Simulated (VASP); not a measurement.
Wanted: the native input for a VASP 6.6.1 run.

* Task: single point
* Functional: PBEsol
* Potentials or basis: VASP PAW PBE potentials, release 64 (B, N, C, O)
* Cutoff: 520 eV
* k mesh: 2 × 2 × 1
* Occupations: gaussian, width 0.05 eV
* Spin: no spin polarisation
* Dipole correction: no
* Further INCAR settings: LREAL = Auto; ALGO = Fast; EDIFF = 1e-06; NBANDS = 60

The structure of B9CN9O2 lies in POSCAR:

```
B9CN9O2
1.0
    7.5300000000      0.0000000000      0.0000000000
   -3.7650000000      6.5211710000      0.0000000000
    0.0000000000      0.0000000000     11.0000000000
B N C O
9 9 1 2
Direct
    0.0016479184     -0.0077047155      0.0759260240
    0.0016270558      0.3254932159      0.0756578089
    0.0016037874      0.6587815660      0.0759569594
    0.3349256857     -0.0077697951      0.0760016654
    0.3348820955      0.3254968802      0.0758797658
    0.3347483516      0.6586609529      0.0761742326
    0.6684588573     -0.0076012362      0.0761345869
    0.6683022298      0.3255050553      0.0758143184
    0.6683018995      0.6587095520      0.0759834173
    0.2238285827      0.1032900234      0.0758352747
    0.2238167933      0.4366116452      0.0755371592
    0.2238360218      0.7699502056      0.0761003945
    0.5571656831      0.1032798696      0.0759567982
    0.5571750787      0.4366104056      0.0757165922
    0.5571800817      0.7699514327      0.0769492298
    0.8905183107      0.1033135019      0.0754157084
    0.8904963279      0.4366246007      0.0757748285
    0.8904834162      0.7699422159      0.0761022258
    0.6006973567      0.7475796103      0.3902497547
    0.7402432140      0.9145998027      0.3908382774
    0.4612485524      0.5804997109      0.3901770778
```

The cell was built by a generator and needn't be a form met in nature.

One way to write it, as run:

INCAR

```
PREC     = Accurate       # precision mode
ENCUT    = 520            # plane-wave cutoff, eV
EDIFF    = 1E-6           # SCF threshold, eV
ISMEAR   = 0              # smearing method
SIGMA    = 0.05           # smearing width, eV
LREAL    = Auto         
LASPH    = True           # aspherical terms in the spheres
NELM     = 100            # most SCF steps
ALGO     = Fast           # electronic algorithm
ISIF     = 2              # what is computed and relaxed
LWAVE    = False          # write WAVECAR
LCHARG   = True           # write CHGCAR
GGA      = PS             # functional
LELF     = True           # ELF
LVHAR    = True         
NBANDS   = 60             # bands
```

KPOINTS

```
Automatic mesh
0
Gamma
  2 2 1
```

Potentials or basis: VASP PAW PBE potentials, release 64 (B, N, C, O).

The run is started by

```console
$ cat potpaw_PBE.64/B/POTCAR potpaw_PBE.64/N/POTCAR potpaw_PBE.64/C/POTCAR potpaw_PBE.64/O/POTCAR > POTCAR
$ mpirun -np 1 vasp_std > vasp.out
```

Results of the run:

The largest force is 0.692 eV/Å. The band gap on the k mesh is 4.38 eV, direct.

Caveat: the k mesh is coarse (spacing up to 0.48 Å⁻¹), so the values aren't converged; the standard files for N, O and F lose accuracy on very short bonds; the PAW data sets were made with another functional, which shifts forces and pressure a little.

Wall time 3.3 min on 1 thread of AMD EPYC 9R45 (Zen 5) (shared host), peak memory 0.58 GiB.
